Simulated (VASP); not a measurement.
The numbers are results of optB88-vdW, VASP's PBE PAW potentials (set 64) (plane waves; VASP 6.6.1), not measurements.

Input for VASP

INCAR:
```
# general
SYSTEM   = TlCl
PREC     = Accurate
ENCUT    = 520   # plane-wave cut-off (eV)
LREAL    = .FALSE.
LASPH    = .TRUE.   # aspherical one-centre terms

# electronic loop
EDIFF    = 1E-6   # SCF stop (eV)
NELM     = 100   # most electronic steps
ALGO     = Normal   # blocked Davidson
LMAXMIX  = 4   # l cut-off of mixed one-centre charges

# smearing
ISMEAR   = 0   # Gaussian
SIGMA    = 0.05   # width (eV)

# functional
GGA      = BO
LUSE_VDW = .TRUE.
AGGAC    = 0.0
PARAM1   = 0.1833333333
PARAM2   = 0.22

# ions
IBRION   = 2
NSW      = 60   # most ionic steps
ISIF     = 3   # ions, shape and volume
EDIFFG   = -0.01   # ionic stop

# output
LWAVE    = .FALSE.
LCHARG   = .FALSE.
```

File POSCAR:
```
TlCl
1
    3.8400000000     0.0000000000     0.0000000000
    0.0000000000     3.8400000000     0.0000000000
    0.0000000000     0.0000000000     3.8400000000
Tl Cl
1 1
Direct
  0.0000000000   0.0000000000   0.0000000000
  0.5000000000   0.5000000000   0.5000000000
```

File KPOINTS:
```
Automatic mesh
0
G
  6 6 6
```

POTCAR, in this order: Tl_d Cl (PBE.64 set). Program: vasp_std.

The run wrote:

### OSZICAR
```
       N       E                     dE             d eps       ncg     rms          rms(c)
DAV:   1     0.102705176785E+03    0.10271E+03   -0.10066E+04   592   0.125E+03
DAV:   2     0.231552201791E+01   -0.10039E+03   -0.96881E+02   710   0.253E+02
DAV:   3    -0.180346254126E+01   -0.41190E+01   -0.41103E+01   626   0.464E+01
DAV:   4    -0.183194513725E+01   -0.28483E-01   -0.28481E-01   674   0.465E+00
DAV:   5    -0.183235701013E+01   -0.41187E-03   -0.41187E-03   668   0.538E-01    0.308E+00
DAV:   6    -0.142225301056E+01    0.41010E+00   -0.85492E-01   632   0.540E+00    0.193E+00
DAV:   7    -0.139749260887E+01    0.24760E-01   -0.15759E-01   596   0.211E+00    0.121E+00
DAV:   8    -0.139718355117E+01    0.30906E-03   -0.23264E-02   590   0.123E+00    0.202E-01
DAV:   9    -0.139674462070E+01    0.43893E-03   -0.20821E-03   676   0.266E-01    0.103E-01
DAV:  10    -0.139695846948E+01   -0.21385E-03   -0.57165E-04   596   0.160E-01    0.283E-02
DAV:  11    -0.139695800505E+01    0.46443E-06   -0.20830E-05   662   0.386E-02    0.788E-03
DAV:  12    -0.139695854520E+01   -0.54015E-06   -0.23264E-06   564   0.124E-02
   1 F= -.13969585E+01 E0= -.13969585E+01  d E =-.139696E+01
       N       E                     dE             d eps       ncg     rms          rms(c)
DAV:   1    -0.139879874815E+01   -0.18407E-02   -0.33479E-02   560   0.159E+00    0.249E-01
DAV:   2    -0.139724241717E+01    0.15563E-02   -0.33814E-03   560   0.457E-01    0.744E-02
DAV:   3    -0.139704846491E+01    0.19395E-03   -0.72670E-04   560   0.223E-01    0.546E-02
DAV:   4    -0.139704607019E+01    0.23947E-05   -0.23158E-05   654   0.387E-02    0.150E-02
DAV:   5    -0.139704624714E+01   -0.17695E-06   -0.41383E-06   590   0.135E-02
   2 F= -.13970462E+01 E0= -.13970462E+01  d E =-.877019E-04
```

### OUTCAR
```
------------------------ aborting loop because EDIFF is reached ----------------------------------------
  FORCE on cell =-STRESS in cart. coord.  units (eV):
  Direction    XX          YY          ZZ          XY          YZ          ZX
  --------------------------------------------------------------------------------------
  Total       -0.0080723     -0.0080723     -0.0080723      0.0000000      0.0000000     -0.0000000
  in kB       -0.2290947     -0.2290947     -0.2290947      0.0000000      0.0000000     -0.0000000
  external PRESSURE =      -0.2290947 kB  Pullay stress =       0.0000000 kB
  volume of cell :       56.45
      direct lattice vectors                 reciprocal lattice vectors
     3.836160714 -0.000000000 -0.000000000     0.260677295 -0.000000000  0.000000000
     0.000000000  3.836160714 -0.000000000     0.000000000  0.260677295  0.000000000
    -0.000000000  0.000000000  3.836160714     0.000000000  0.000000000  0.260677295
  FREE ENERGIE OF THE ION-ELECTRON SYSTEM (eV)
  ---------------------------------------------------
  free  energy   TOTEN  =        -1.3970462471 eV

  energy  without entropy=       -1.3970462471  energy(sigma->0) =       -1.39704625

 reached required accuracy - stopping structural energy minimisation
```
(Selected blocks of OUTCAR.)

File CONTCAR:
```
TlCl
   1.00000000000000
     3.8361607140297265   -0.0000000000000000   -0.0000000000000000
     0.0000000000000000    3.8361607140297265   -0.0000000000000000
    -0.0000000000000000    0.0000000000000000    3.8361607140297265
  Tl              Cl
     1     1
Direct
     0.0000000000000000    0.0000000000000000    0.0000000000000000
     0.5000000000000000    0.5000000000000000    0.5000000000000000
```

The compound is TlCl in the CsCl type structure. This run relaxes it. Symmetry was kept, so distortions that lower it aren't found.
